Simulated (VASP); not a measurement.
Level of theory: PBE GGA, VASP's PBE PAW potentials (set 64) (plane waves; VASP 6.6.1). For the first row: Numerical set-up: 400 eV cut-off, 9×9×9 Γ-centred mesh, tetrahedra with Blöchl corrections, potentials Al P.

```tsv
system	energy (eV/atom)
AlP (zinc blende)	-5.1885
Al (fcc)	-3.7468
P (black)	-5.3761
```

The references are the elements' solids at the same level; no temperature or zero-point terms are added.   Without a dispersion term in the relaxation, distances and binding between the weakly bound layers, chains or molecules are unreliable, and so is what depends on them.

What is the formation energy per atom of AlP?

The references average (1×(-3.7468) + 1×(-5.3761))/2 = -4.5614 eV, so the formation energy is -5.1885 − (-4.5614) = -0.627 eV/atom.
